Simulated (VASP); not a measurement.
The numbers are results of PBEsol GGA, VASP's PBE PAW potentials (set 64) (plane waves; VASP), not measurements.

VASP ran on this input.

### KPOINTS
```
Regular mesh
0
Gamma
5 7 1
```

### POSCAR
```
Si(110) slab
1.0
  5.4357408652   0.0000000000   0.0000000000
  0.0000000000   3.8436492980   0.0000000000
  0.0000000000   0.0000000000  26.5440417952
Si
12
Cart
  0.7678428681   0.0000000000  17.8557172551
  1.9500275645   1.9218246490  17.8557172551
  3.4380839879   1.9218246490  16.1269251863
  4.7155273099   0.0000000000  16.1269251863
  0.6874608341   0.0000000000  14.2350317104
  2.0304095985   1.9218246490  14.2350317104
  3.4053312667   1.9218246490  12.3090100848
  4.7482800311   0.0000000000  12.3090100848
  0.7202135553   0.0000000000  10.4171166089
  1.9976568773   1.9218246490  10.4171166089
  3.4857133007   1.9218246490   8.6883245401
  4.6678979971   0.0000000000   8.6883245401
```

INCAR:
```
SYSTEM = Si(110) slab
PREC = Normal
ENCUT = 400
EDIFF = 1E-6
NELM = 100
ALGO = Normal
LREAL = .FALSE.
LASPH = .TRUE.
ISMEAR = 1
SIGMA = 0.1
GGA = PS
LWAVE = .FALSE.
LCHARG = .FALSE.
NELMIN = 4
LDIPOL = .TRUE.
IDIPOL = 3
DIPOL = 0.5 0.5 0.5
LVHAR = .TRUE.
LORBIT = 11
```

POTCAR, in this order: Si (PBE.64 set). Program: vasp_std. Read from the step before: WAVECAR.

The resulting files:

**OSZICAR**
```
       N       E                     dE             d eps       ncg     rms          rms(c)
DAV:   1    -0.641015451607E+02   -0.64102E+02   -0.91637E-06   939   0.168E-02    0.381E-03
DAV:   2    -0.641015438025E+02    0.13582E-05   -0.53239E-06   823   0.136E-02    0.181E-03
DAV:   3    -0.641015438775E+02   -0.75042E-07   -0.82143E-07   547   0.421E-03    0.135E-03
DAV:   4    -0.641015439058E+02   -0.28263E-07   -0.18218E-07   470   0.222E-03
   1 F= -.64101544E+02 E0= -.64102935E+02  d E =0.417478E-02
```

### OUTCAR
```
------------------------ aborting loop because EDIFF is reached ----------------------------------------
  FORCE on cell =-STRESS in cart. coord.  units (eV):
  Direction    XX          YY          ZZ          XY          YZ          ZX
  --------------------------------------------------------------------------------------
  Total        7.0268286      3.5198240     -0.0753451      0.0000000      0.0000000      0.0000000
  in kB       20.3002035     10.1686191     -0.2176686      0.0000000      0.0000000      0.0000000
  external PRESSURE =      10.0837180 kB  Pullay stress =       0.0000000 kB
  volume of cell :      554.59
      direct lattice vectors                 reciprocal lattice vectors
     5.435740865  0.000000000  0.000000000     0.183967563  0.000000000  0.000000000
     0.000000000  3.843649298  0.000000000     0.000000000  0.260169418  0.000000000
     0.000000000  0.000000000 26.544041795     0.000000000  0.000000000  0.037673238
 POSITION                                       TOTAL-FORCE (eV/Angst)
 -----------------------------------------------------------------------------------
      0.76784      0.00000     17.85572        -0.003206      0.000000      0.007688
      1.95003      1.92182     17.85572         0.003206     -0.000000      0.007688
      3.43808      1.92182     16.12693        -0.005059     -0.000000     -0.013119
      4.71553      0.00000     16.12693         0.005059     -0.000000     -0.013119
      0.68746      0.00000     14.23503        -0.009701     -0.000000     -0.009679
      2.03041      1.92182     14.23503         0.009701      0.000000     -0.009679
      3.40533      1.92182     12.30901        -0.009701     -0.000000      0.009679
      4.74828      0.00000     12.30901         0.009701     -0.000000      0.009679
      0.72021      0.00000     10.41712        -0.005059      0.000000      0.013119
      1.99766      1.92182     10.41712         0.005059     -0.000000      0.013119
      3.48571      1.92182      8.68832        -0.003206      0.000000     -0.007688
      4.66790      0.00000      8.68832         0.003206     -0.000000     -0.007688
 -----------------------------------------------------------------------------------
    total drift:                                0.000000     -0.000000     -0.000000
  FREE ENERGIE OF THE ION-ELECTRON SYSTEM (eV)
  ---------------------------------------------------
  free  energy   TOTEN  =       -64.1015439058 eV

  energy  without entropy=      -64.1057186853  energy(sigma->0) =      -64.10293550

 total charge

# of ion       s       p       d       tot
------------------------------------------
    1        0.779   0.914   0.000   1.694
    2        0.779   0.914   0.000   1.694
    3        0.765   0.941   0.000   1.705
    4        0.765   0.941   0.000   1.705
    5        0.761   0.925   0.000   1.686
    6        0.761   0.925   0.000   1.686
    7        0.761   0.925   0.000   1.686
    8        0.761   0.925   0.000   1.686
    9        0.765   0.941   0.000   1.705
   10        0.765   0.941   0.000   1.705
   11        0.779   0.914   0.000   1.694
   12        0.779   0.914   0.000   1.694
--------------------------------------------------
tot          9.218  11.120   0.000  20.338
```
(Selected blocks of OUTCAR.)

File OUTCAR:
```
 val. band max:       -0.2338032973   @ k =   0.4000   0.2857   0.0000

 cond. band min:      -0.1312596721   @ k =   0.2000   0.4286   0.0000


 Fermi energy:        -0.2034897793

 k-point     1 :       0.0000    0.0000    0.0000
  band No.  band energies     occupation
      1     -12.2231      2.00000
      2     -11.6954      2.00000
      3     -10.6752      2.00000
      4      -9.4992      2.00000
      5      -8.6505      2.00000
      6      -8.3084      2.00000
      7      -7.9792      2.00000
      8      -7.3279      2.00000
      9      -6.0702      2.00000
     10      -4.4305      2.00000
     11      -4.3037      2.00000
     12      -4.2948      2.00000
     13      -3.2521      2.00000
     14      -3.2122      2.00000
     15      -3.1786      2.00000
     16      -2.8686      2.00000
     17      -2.2498      2.00000
     18      -2.1384      2.00000
     19      -1.8803      2.00000
     20      -1.3953      2.00000
     21      -0.8933      2.00000
     22      -0.5784      2.00000
     23      -0.5704      2.00000
     24       0.0836     -0.00038
     25       0.2818     -0.00000
     26       0.4716     -0.00000
     27       0.7718     -0.00000
     28       1.4688     -0.00000
     29       1.6512     -0.00000
     30       1.9815      0.00000
     31       2.4180      0.00000

 k-point     2 :       0.2000    0.0000    0.0000
  band No.  band energies     occupation
      1     -12.0494      2.00000
      2     -11.5310      2.00000
      3     -10.5492      2.00000
      4      -9.5570      2.00000
      5      -9.5414      2.00000
      6      -9.3175      2.00000
      7      -6.8077      2.00000
      8      -6.6818      2.00000
      9      -6.3999      2.00000
     10      -5.1450      2.00000
     11      -3.8285      2.00000
     12      -3.8130      2.00000
     13      -3.3804      2.00000
     14      -3.0596      2.00000
     15      -2.7334      2.00000
     16      -2.7292      2.00000
     17      -2.1413      2.00000
...
```

The cell is a thin slab with vacuum, built from Si (diamond): (110) face, unreconstructed (1×1). Symmetry holds the two outermost atoms of each face at equal height, so the surface chains can't buckle, and the real surface reconstructs. This slab is metallic: the band edges printed are only the levels nearest the Fermi energy on this k-mesh, not the edges of a gap.
